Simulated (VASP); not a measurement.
Consider the following.

```xyz
12
Lattice="5.4685 0.0000 0.0000 0.0000 3.8668 0.0000 0.0000 0.0000 26.7042" Properties=species:S:1:pos:R:3 pbc="T T T"
Si     0.6836     0.0000    18.1856
Si     2.0507     1.9334    18.1856
Si     3.4178     1.9334    16.2522
Si     4.7850     0.0000    16.2522
Si     0.6836     0.0000    14.3188
Si     2.0507     1.9334    14.3188
Si     3.4178     1.9334    12.3854
Si     4.7850     0.0000    12.3854
Si     0.6836     0.0000    10.4520
Si     2.0507     1.9334    10.4520
Si     3.4178     1.9334     8.5186
Si     4.7850     0.0000     8.5186
```

The numbers are results of PBE GGA, VASP's PBE PAW potentials (set 64) (plane waves; VASP), not measurements. Settings: PREC = Normal, EDIFF = 1E-5, 400 eV cut-off, 5×7×1 Γ-centred mesh, first-order Methfessel-Paxton smearing of 0.10 eV, potentials Si.

Question: The ions are relaxed. Give the cell that the relaxation ends in.

Answer: 
```xyz
12
Lattice="5.4685 0.0000 0.0000 0.0000 3.8668 0.0000 0.0000 0.0000 26.7042" Properties=species:S:1:pos:R:3 pbc="T T T"
Si     0.7752     0.0000    17.9706
Si     1.9591     1.9334    17.9706
Si     3.4585     1.9334    16.2337
Si     4.7443     0.0000    16.2337
Si     0.6890     0.0000    14.3223
Si     2.0453     1.9334    14.3223
Si     3.4233     1.9334    12.3819
Si     4.7795     0.0000    12.3819
Si     0.7242     0.0000    10.4705
Si     2.0100     1.9334    10.4705
Si     3.5095     1.9334     8.7336
Si     4.6933     0.0000     8.7336
```

Question: How much energy does the relaxation gain?

Answer: The energy (σ→0) changes by -19.2 meV/atom, in 16 ionic steps.

The cell is a thin slab with vacuum, built from Si (diamond): (110) face.
